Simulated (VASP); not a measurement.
## A VASP study of NiSb (Breithauptite) (PBE + U): structure first, properties next

Wanted: the relaxed cell of NiSb (Breithauptite) and its properties. The steps: full relaxation (PBE + U), second relaxation, density, ELF and potential (PBE + U), band structure (PBE + U), density of states (PBE + U), electric field gradients (PBE + U), zone-centre phonons (PBE + U) and bands along the symmetry lines (r2SCAN + U). The start is a cell from a database of measured crystal structures.

Program: VASP 6.6.1. Level of theory: PBE, DFT+U (Ni d 5.3 eV), spin-polarised from a ferromagnetic start; plane waves and PAW (Sb, Ni), in the first sound run; inputs show where later runs differ. Results are calculated unless marked as measured.

The database entry behind the starting cell differs from later determinations by our own check (c about 0.3 % short), so it need not match the best structure at ambient conditions.

## Step 1: Set-up

Before any relaxation, the start is as follows. The structure is hexagonal, space group P6_3/mmc (No. 194). Conventional cell: a = 3.928 Å, b = 3.928 Å, c = 5.120 Å, α = 90.00°, β = 90.00°, γ = 120.00°. Nearest to Sb lie 6 Ni at 2.60 Å. Ni has 2 Ni at 2.56 Å and 6 Sb at 2.60 Å nearest. Farther neighbours are not listed.

## Step 2: Full relaxation (PBE + U)

The start need not lie at this functional's minimum. ISIF = 3 frees volume, shape and positions, and EDIFFG sets the threshold on forces and stress at which the search stops. PBE, the usual starting point, adds the gradient of the density. A Hubbard U penalises fractional filling of the localised shell, which semilocal functionals favour.

Input file INCAR:

```
SYSTEM = NiSb
PREC = Accurate
ENCUT = 400
EDIFF = 1E-06
NELM = 100
ISMEAR = 0
SIGMA = 0.05
LREAL = .FALSE.
ALGO = Normal
GGA = PE
ISPIN = 2
MAGMOM = 0 0 1 1
LDAU = .TRUE.
LDAUTYPE = 2
LDAUL = -1 2
LDAUU = 0 5.3
LDAUJ = 0 0
LDAUPRINT = 1
LASPH = .TRUE.
LMAXMIX = 4
LORBIT = 11
LWAVE = .FALSE.
LCHARG = .FALSE.
KPAR = 2
IBRION = 2
NSW = 60
ISIF = 3
EDIFFG = -0.01
```

Input file POSCAR:

```
NiSb
1.0
    3.9280000000      0.0000000000      0.0000000000
   -1.9640000000      3.4017477861      0.0000000000
    0.0000000000      0.0000000000      5.1200000000
Sb Ni
2 2
Direct
    0.6666666667      0.3333333333      0.7500000000
    0.3333333333      0.6666666667      0.2500000000
    0.0000000000      0.0000000000      0.5000000000
    0.0000000000      0.0000000000      0.0000000000
```

Input file KPOINTS:

```
Automatic mesh
0
Gamma
8 8 5
0 0 0
```

The projector-augmented-wave data sets are Sb and Ni (PBE family, release 64).

Started as:

```console
mpirun -np 2 vasp_std
```

What it wrote:

```text
[banner, memory and clock lines left out]
running    2 mpi-ranks, on    1 nodes
 distrk:  each k-point on    1 cores,    2 groups
 distr:  one band on    1 cores,    1 groups

 POSCAR found type information on POSCAR SbNi
 POSCAR found :  2 types and       4 ions
 LDA part: xc-table for (Slater+PW92), standard interpolation
 POSCAR, INCAR and KPOINTS ok, starting setup
 FFT: planning ... GRIDC
 FFT: planning ... GRID_SOFT
 FFT: planning ... GRID
 WAVECAR not read
 entering main loop
       N       E                     dE             d eps       ncg     rms          rms(c)
DAV:   1     0.157932483252E+03    0.15793E+03   -0.10858E+04  2408   0.128E+03
DAV:   2    -0.600675752538E+01   -0.16394E+03   -0.15894E+03  2484   0.282E+02
DAV:   3    -0.140061452328E+02   -0.79994E+01   -0.78837E+01  2720   0.826E+01
DAV:   4    -0.141454903631E+02   -0.13935E+00   -0.13918E+00  2680   0.104E+01
DAV:   5    -0.141493626473E+02   -0.38723E-02   -0.38721E-02  2776   0.177E+00    0.102E+01
DAV:   6    -0.145273447109E+02   -0.37798E+00   -0.40926E+00  2672   0.372E+01    0.635E+00
DAV:   7    -0.141432504381E+02    0.38409E+00   -0.25792E+00  2676   0.338E+01    0.431E+00
DAV:   8    -0.141053033531E+02    0.37947E-01   -0.55148E-01  3068   0.915E+00    0.132E+00
DAV:   9    -0.141144953881E+02   -0.91920E-02   -0.75282E-02  2840   0.459E+00    0.493E-01
DAV:  10    -0.141165002885E+02   -0.20049E-02   -0.91697E-03  3468   0.104E+00    0.230E-01
DAV:  11    -0.141184209989E+02   -0.19207E-02   -0.24519E-03  3432   0.837E-01    0.155E-01
DAV:  12    -0.141186891598E+02   -0.26816E-03   -0.70043E-04  2896   0.303E-01    0.635E-02
DAV:  13    -0.141188541171E+02   -0.16496E-03   -0.29991E-04  3560   0.305E-01    0.378E-02
DAV:  14    -0.141188753602E+02   -0.21243E-04   -0.11346E-04  2916   0.143E-01    0.213E-02
DAV:  15    -0.141188838131E+02   -0.84530E-05   -0.22304E-05  3204   0.878E-02    0.568E-03
DAV:  16    -0.141188850130E+02   -0.11998E-05   -0.54432E-06  2300   0.245E-02    0.255E-03
DAV:  17    -0.141188855961E+02   -0.58314E-06   -0.71719E-07  1356   0.145E-02
   1 F= -.14118886E+02 E0= -.14117305E+02  d E =-.141189E+02  mag=     0.0029
 curvature:   0.00 expect dE= 0.000E+00 dE for cont linesearch  0.000E+00
 trial: gam= 0.00000 g(F)=  0.352E-46 g(S)=  0.235E-01 ort = 0.000E+00 (trialstep = 0.100E+01)
 search vector abs. value=  0.235E-01
 bond charge predicted
       N       E                     dE             d eps       ncg     rms          rms(c)
DAV:   1    -0.145469857294E+02   -0.42810E+00   -0.46056E+00  2628   0.349E+01    0.616E+00
DAV:   2    -0.150070042185E+02   -0.46002E+00   -0.80087E+00  2632   0.567E+01    0.727E+00
DAV:   3    -0.141271800838E+02    0.87982E+00   -0.33540E+00  2656   0.380E+01    0.824E-01
DAV:   4    -0.141275403136E+02   -0.36023E-03   -0.11957E-01  2476   0.223E+00    0.698E-01
DAV:   5    -0.141219075646E+02    0.56327E-02   -0.14725E-02  2780   0.222E+00    0.169E-01
DAV:   6    -0.141219676700E+02   -0.60105E-04   -0.14310E-03  2500   0.447E-01    0.417E-02
DAV:   7    -0.141219914040E+02   -0.23734E-04   -0.57119E-05  3236   0.719E-02    0.238E-02
DAV:   8    -0.141219895730E+02    0.18310E-05   -0.19770E-05  2660   0.777E-02    0.713E-03
DAV:   9    -0.141219893139E+02    0.25917E-06   -0.21627E-06  1840   0.152E-02
   2 F= -.14121989E+02 E0= -.14120362E+02  d E =-.310372E-02  mag=     0.0000
[...]
3 F= -.14125651E+02 E0= -.14124003E+02  d E =-.676571E-02  mag=    -0.0000
[...]
4 F= -.14125650E+02 E0= -.14124001E+02  d E =-.676421E-02  mag=    -0.0000
[...]
5 F= -.14125974E+02 E0= -.14124260E+02  d E =-.324404E-03  mag=     0.0000
 trial-energy change:   -0.000324  1 .order   -0.000328   -0.000459   -0.000196
 step:   1.6054(harm=  1.6054)  dis= 0.00000  next Energy=   -14.126051 (dE=-0.401E-03)
 bond charge predicted
       N       E                     dE             d eps       ncg     rms          rms(c)
DAV:   1    -0.141264640231E+02   -0.48969E-03   -0.14526E-02  2544   0.101E+00    0.150E-01
DAV:   2    -0.141262533484E+02    0.21067E-03   -0.12858E-03  2672   0.665E-01    0.105E-01
DAV:   3    -0.141261374313E+02    0.11592E-03   -0.78621E-04  2664   0.559E-01    0.771E-02
DAV:   4    -0.141260441944E+02    0.93237E-04   -0.22104E-04  2720   0.244E-01    0.107E-02
DAV:   5    -0.141260450488E+02   -0.85444E-06   -0.22711E-05  2872   0.549E-02    0.588E-03
DAV:   6    -0.141260450148E+02    0.34061E-07   -0.29050E-06  2000   0.292E-02
   6 F= -.14126045E+02 E0= -.14124291E+02  d E =-.395213E-03  mag=    -0.0000
 curvature:  -0.83 expect dE=-0.260E-04 dE for cont linesearch -0.500E-08
 trial: gam= 0.00191 g(F)=  0.178E-46 g(S)=  0.313E-04 ort = 0.176E-05 (trialstep = 0.106E+01)
 search vector abs. value=  0.314E-04
 reached required accuracy - stopping structural energy minimisation
```

It took 6.3 min on 2 MPI ranks of AMD EPYC 7R43, shared host; peak memory 0.36 GiB; 8.2 min of CPU time.

The logs omit lines about the potential files and the build; timing stands in the text.

Parts of OUTCAR (step 2):

```text
ion  position               nearest neighbor table
   1  0.667  0.333  0.750-   3 2.60   4 2.60   3 2.60   4 2.60   3 2.60   4 2.60   2 3.42   2 3.42
                             2 3.42   2 3.42   2 3.42   2 3.42
   2  0.333  0.667  0.250-   3 2.60   4 2.60   3 2.60   4 2.60   3 2.60   4 2.60   1 3.42   1 3.42
                             1 3.42   1 3.42   1 3.42   1 3.42
   3  0.000  0.000  0.500-   4 2.56   4 2.56   1 2.60   2 2.60   1 2.60   2 2.60   1 2.60   2 2.60

  LATTYP: Found a hexagonal cell.
 ALAT       =     3.9280000000
 C/A-ratio  =     1.3034623218

 Subroutine GETGRP returns: Found 24 space group operations
 (whereof 12 operations were pure point group operations)

The static configuration has the point symmetry D_3d.
 The point group associated with its full space group is D_6h.

 Found     30 irreducible k-points:

   k-points           NKPTS =     30   k-points in BZ     NKDIM =     30   number of bands    NBANDS=     20

   dimension x,y,z NGX =    28 NGY =   28 NGZ =   36
   dimension x,y,z NGXF=    56 NGYF=   56 NGZF=   72

   ENCUT  =  400.0 eV  29.40 Ry    5.42 a.u.   6.41  6.41  8.35*2*pi/ulx,y,z

   NELECT =      30.0000    total number of electrons

 k-points in reciprocal lattice and weights: Automatic mesh
   0.00000000  0.00000000  0.00000000       0.003
   0.12500000  0.00000000  0.00000000       0.019
   0.25000000  0.00000000  0.00000000       0.019
   0.37500000 -0.00000000  0.00000000       0.019
   0.50000000  0.00000000  0.00000000       0.009
   0.12500000  0.12500000  0.00000000       0.019
   0.25000000  0.12500000  0.00000000       0.038
   0.37500000  0.12500000  0.00000000       0.038
   0.25000000  0.25000000  0.00000000       0.019
[...]
0.25000000  0.25000000  0.40000000       0.038
   0.37500000  0.25000000  0.40000000       0.038

atom =   3  type =  2  l = 2

 onsite density matrix

spin component  1

  0.8780 -0.0000  0.0000 -0.0500 -0.0000
 -0.0000  0.8679 -0.0000  0.0000 -0.0500
  0.0000 -0.0000  0.9001  0.0000  0.0000
 -0.0500  0.0000  0.0000  0.8679 -0.0000
 -0.0000 -0.0500  0.0000 -0.0000  0.8780

spin component  2

  0.8780 -0.0000  0.0000 -0.0500 -0.0000
 -0.0000  0.8679 -0.0000 -0.0000 -0.0500
  0.0000 -0.0000  0.9001  0.0000  0.0000
 -0.0500 -0.0000  0.0000  0.8679 -0.0000
 -0.0000 -0.0500  0.0000 -0.0000  0.8780

 occupancies and eigenvectors

  o =  0.8227  v =  0.6705  0.0000 -0.0000  0.7419  0.0000  0.0000  0.0000  0.0000  0.0000  0.0000      0.0000  0.0000  0.0000  0.0000  0.0000  0.0000  0.0000  0.0000  0.0000  0.0000
  o =  0.8227  v =  0.0000  0.7419 -0.0000  0.0000  0.6705  0.0000  0.0000  0.0000  0.0000  0.0000      0.0000  0.0000  0.0000  0.0000  0.0000  0.0000  0.0000  0.0000  0.0000  0.0000
  o =  0.8227  v =  0.0000  0.0000  0.0000  0.0000  0.0000  0.6705  0.0000 -0.0000  0.7419  0.0000      0.0000  0.0000  0.0000  0.0000  0.0000  0.0000  0.0000  0.0000  0.0000  0.0000
  o =  0.8227  v =  0.0000  0.0000  0.0000  0.0000  0.0000  0.0000  0.7419 -0.0000 -0.0000  0.6705      0.0000  0.0000  0.0000  0.0000  0.0000  0.0000  0.0000  0.0000  0.0000  0.0000
  o =  0.9001  v =  0.0000  0.0000  0.0000  0.0000  0.0000  0.0000 -0.0000 -1.0000 -0.0000  0.0000      0.0000  0.0000  0.0000  0.0000  0.0000  0.0000  0.0000  0.0000  0.0000  0.0000
  o =  0.9001  v =  0.0000 -0.0000 -1.0000 -0.0000  0.0000  0.0000  0.0000  0.0000  0.0000  0.0000      0.0000  0.0000  0.0000  0.0000  0.0000  0.0000  0.0000  0.0000  0.0000  0.0000
  o =  0.9232  v = -0.7419  0.0000 -0.0000  0.6705  0.0000  0.0000  0.0000  0.0000  0.0000  0.0000      0.0000  0.0000  0.0000  0.0000  0.0000  0.0000  0.0000  0.0000  0.0000  0.0000
  o =  0.9232  v =  0.0000  0.6705 -0.0000  0.0000 -0.7419  0.0000  0.0000  0.0000  0.0000  0.0000      0.0000  0.0000  0.0000  0.0000  0.0000  0.0000  0.0000  0.0000  0.0000  0.0000
  o =  0.9232  v =  0.0000  0.0000  0.0000  0.0000  0.0000 -0.7419  0.0000 -0.0000  0.6705  0.0000      0.0000  0.0000  0.0000  0.0000  0.0000  0.0000  0.0000  0.0000  0.0000  0.0000
  o =  0.9232  v =  0.0000  0.0000  0.0000  0.0000  0.0000  0.0000  0.6705 -0.0000 -0.0000 -0.7419      0.0000  0.0000  0.0000  0.0000  0.0000  0.0000  0.0000  0.0000  0.0000  0.0000

atom =   4  type =  2  l = 2

 onsite density matrix

spin component  1

  0.8780 -0.0000  0.0000  0.0500 -0.0000
 -0.0000  0.8679  0.0000 -0.0000  0.0500
  0.0000  0.0000  0.9001  0.0000  0.0000
  0.0500 -0.0000  0.0000  0.8679 -0.0000
 -0.0000  0.0500  0.0000 -0.0000  0.8780

spin component  2

 occupancies and eigenvectors

  o =  0.8227  v =  0.6705  0.0000 -0.0000 -0.7419  0.0000  0.0000  0.0000  0.0000  0.0000  0.0000      0.0000  0.0000  0.0000  0.0000  0.0000  0.0000  0.0000  0.0000  0.0000  0.0000
  o =  0.8227  v =  0.0000 -0.7419 -0.0000 -0.0000  0.6705  0.0000  0.0000  0.0000  0.0000  0.0000      0.0000  0.0000  0.0000  0.0000  0.0000  0.0000  0.0000  0.0000  0.0000  0.0000
  o =  0.8227  v =  0.0000  0.0000  0.0000  0.0000  0.0000 -0.6705 -0.0000 -0.0000  0.7419  0.0000      0.0000  0.0000  0.0000  0.0000  0.0000  0.0000  0.0000  0.0000  0.0000  0.0000
  o =  0.8227  v =  0.0000  0.0000  0.0000  0.0000  0.0000 -0.0000  0.7419  0.0000  0.0000 -0.6705      0.0000  0.0000  0.0000  0.0000  0.0000  0.0000  0.0000  0.0000  0.0000  0.0000
  o =  0.9001  v =  0.0000  0.0000  0.0000  0.0000  0.0000 -0.0000 -0.0000  1.0000 -0.0000 -0.0000      0.0000  0.0000  0.0000  0.0000  0.0000  0.0000  0.0000  0.0000  0.0000  0.0000
  o =  0.9001  v =  0.0000  0.0000 -1.0000  0.0000  0.0000  0.0000  0.0000  0.0000  0.0000  0.0000      0.0000  0.0000  0.0000  0.0000  0.0000  0.0000  0.0000  0.0000  0.0000  0.0000
  o =  0.9232  v = -0.7419  0.0000 -0.0000 -0.6705  0.0000  0.0000  0.0000  0.0000  0.0000  0.0000      0.0000  0.0000  0.0000  0.0000  0.0000  0.0000  0.0000  0.0000  0.0000  0.0000
  o =  0.9232  v =  0.0000 -0.6705 -0.0000 -0.0000 -0.7419  0.0000  0.0000  0.0000  0.0000  0.0000      0.0000  0.0000  0.0000  0.0000  0.0000  0.0000  0.0000  0.0000  0.0000  0.0000
  o =  0.9232  v =  0.0000  0.0000  0.0000  0.0000  0.0000  0.7419 -0.0000 -0.0000  0.6705 -0.0000      0.0000  0.0000  0.0000  0.0000  0.0000  0.0000  0.0000  0.0000  0.0000  0.0000
  o =  0.9232  v =  0.0000  0.0000  0.0000  0.0000  0.0000  0.0000  0.6705  0.0000  0.0000  0.7419      0.0000  0.0000  0.0000  0.0000  0.0000  0.0000  0.0000  0.0000  0.0000  0.0000

 average (electrostatic) potential at core
       1 -83.0573       2 -83.0573       3 -80.0858       4 -80.0858

 E-fermi :   9.9493

 spin component 1
 k-point     1 :       0.0000    0.0000    0.0000
  band No.  band energies     occupation
    ...
      9       7.2043      1.00000
     10       7.2043      1.00000
     11       8.0805      1.00000
     12       8.0805      1.00000
     13       9.3847      1.00000
     14      10.9640      0.00000
     15      10.9640      0.00000
     16      12.4958      0.00000
     17      12.4958      0.00000
     18      13.4627      0.00000
    ...

 k-point     2 :       0.1250    0.0000    0.0000
  band No.  band energies     occupation
    ...
     10       7.2397      1.00000
     11       8.0485      1.00000
     12       8.0811      1.00000
     13       9.3262      1.00000
     14       9.5250      1.00000
     15      10.1820      0.00000
     16      11.8551      0.00000
     17      13.1536      0.00000
     18      13.8600      0.00000
     19      14.8120      0.00000
    ...

 k-point     3 :       0.2500    0.0000    0.0000
  band No.  band energies     occupation
    ...
     11       7.9463      1.00000
     12       7.9868      1.00000
     13       8.0828      1.00000
     14       9.0466      1.00000
     15       9.1080      1.00000
     16      10.9309      0.00000
     17      12.6536      0.00000
     18      13.7825      0.00000
     19      14.2910      0.00000
     20      16.4777      0.00000

 k-point     4 :       0.3750   -0.0000    0.0000
  band No.  band energies     occupation
    ...
     11       7.4211      1.00000
     12       7.9356      1.00000
     13       8.0500      1.00000
     14       8.0850      1.00000
     15       8.5398      1.00000
     16       9.9758      0.22602
     17      11.4280      0.00000
     18      13.6453      0.00000
     19      14.0015      0.00000
     20      15.9382      0.00000

 k-point     5 :       0.5000    0.0000    0.0000
  band No.  band energies     occupation
    ...
     12       7.4604      1.00000
     13       7.7688      1.00000
     14       7.9898      1.00000
     15       8.0864      1.00000
     16       9.5089      1.00000
     17      11.0023      0.00000
     18      13.4542      0.00000
     19      14.0447      0.00000
     20      15.7101      0.00000

 k-point     6 :       0.1250    0.1250    0.0000
  band No.  band energies     occupation
    ...
     11       8.0040      1.00000
     12       8.0809      1.00000
     13       8.2874      1.00000
     14       9.0500      1.00000
     15       9.2029      1.00000
     16      12.1951      0.00000
     17      12.5482      0.00000
     18      13.0937      0.00000
     19      15.4812      0.00000
     20      15.5998      0.00000

  Total        0.0316509      0.0316509      0.0244047      0.0000000      0.0000000      0.0000000
  in kB        0.7529882      0.7529882      0.5805976      0.0000000      0.0000000      0.0000000
  external PRESSURE =       0.6955247 kB  Pullay stress =       0.0000000 kB

  energy-cutoff  :      400.00
  volume of cell :       67.35
      direct lattice vectors                 reciprocal lattice vectors
     3.896764898  0.000000000 -0.000000000     0.256623129  0.148161432 -0.000000000
    -1.948382449  3.374697394  0.000000000    -0.000000000  0.296322865 -0.000000000
     0.000000000  0.000000000  5.121169153     0.000000000 -0.000000000  0.195267911

 POSITION                                       TOTAL-FORCE (eV/Angst)
 -----------------------------------------------------------------------------------
      1.94838      1.12490      3.84088         0.000000     -0.000000     -0.000000
     -0.00000      2.24980      1.28029        -0.000000      0.000000      0.000000
      0.00000      0.00000      2.56058        -0.000000     -0.000000      0.000000
      0.00000      0.00000     -0.00000        -0.000000      0.000000      0.000000
 -----------------------------------------------------------------------------------
    total drift:                               -0.000000      0.000000     -0.000000

  FREE ENERGIE OF THE ION-ELECTRON SYSTEM (eV)
  ---------------------------------------------------
  free  energy   TOTEN  =       -14.1260450148 eV

  energy  without entropy=      -14.1225373001  energy(sigma->0) =      -14.12429116

 reached required accuracy - stopping structural energy minimisation

 total charge
# of ion       s       p       d       tot
------------------------------------------
    1        1.133   1.212   0.071   2.416
    2        1.133   1.212   0.071   2.416
    3        0.426   0.461   8.748   9.636
    4        0.426   0.461   8.748   9.636
--------------------------------------------------
tot          3.119   3.346  17.639  24.104

 magnetization (x)
# of ion       s       p       d       tot
------------------------------------------
    1       -0.000  -0.000  -0.000  -0.000
    2       -0.000  -0.000  -0.000  -0.000
    3       -0.000  -0.000  -0.000  -0.000
    4       -0.000  -0.000  -0.000  -0.000
--------------------------------------------------
tot         -0.000  -0.000  -0.000  -0.000

[... 1 further part left out ...]
```

The moments of the start collapse, so the state is non-magnetic; other starts or orders were not tried. The k-mesh is coarse for a metal. A U on the itinerant d states of such a compound is hard to justify; it moves the bands at the Fermi level. The run keeps the 24 symmetry operations of its start, so it cannot find a distortion of lower symmetry.

The steps of the relaxation:

```tsv
step	energy less that of the first step (eV)	largest force (eV/Å)	pressure (GPa)	volume (Å³)
1	0.0000	0.0000	-1.82	68.41
2	-0.0031	0.0000	1.51	66.51
3	-0.0068	0.0000	0.02	67.32
4	-0.0068	0.0000	0.10	67.29
5	-0.0071	0.0000	0.11	67.32
6	-0.0072	0.0000	0.07	67.35
```

```tsv
conventional cell, symmetrised	before	after	change
a (Å)	3.928	3.897	-0.8 %
b (Å)	3.928	3.897	-0.8 %
c (Å)	5.120	5.121	+0.0 %
volume (Å³/atom)	17.10	16.84	-1.6 %
```

Final coordinates:

```xyz
4
Lattice="3.8968 0.0000 0.0000 -1.9484 3.3747 0.0000 0.0000 0.0000 5.1212" Properties=species:S:1:pos:R:3 pbc="T T T"
Sb    1.9484    1.1249    3.8409
Sb    0.0000    2.2498    1.2803
Ni    0.0000    0.0000    2.5606
Ni    0.0000    0.0000    0.0000
```

Numbers from this step:

```
electrons                       : 30
bands                           : 20
irreducible k-points            : 30
symmetry operations             : 24
free energy (TOTEN)             : -14.13 eV
energy at zero smearing         : -14.12 eV
Fermi energy                    : 9.949 eV
pressure                        : 0.06955 GPa
metallic                        : yes
SCF cycles over all ionic steps : 53
```

The spin moment in the PAW sphere vanishes on all atoms.

It ends with forces that vanish by symmetry and a pressure of 0.07 GPa. The volume lies -1.6 % from that of the database's start, which holds the thermal and zero-point expansion of its experiment.

[end of part 1 of 6]

[Lines on the potential files, build, host, timing and source positions are cut from VASP's logs without a mark.]

[Logs are printed without paths, hosts, clocks, repeated set-up lines and the standing remarks that a program may print on its own settings, such as how far it seeks lower states.]

[Hosts, paths, dates, database ids (printed as entryN), source tags and the programs' standing remarks are cut or masked in the printed files.]

[A measured line is paired with the nearest computed mode of its activity, which favours agreement.]

[In band tables of VASP the shares of atoms and orbitals are scaled to a sum of 1 inside the atoms' spheres.]
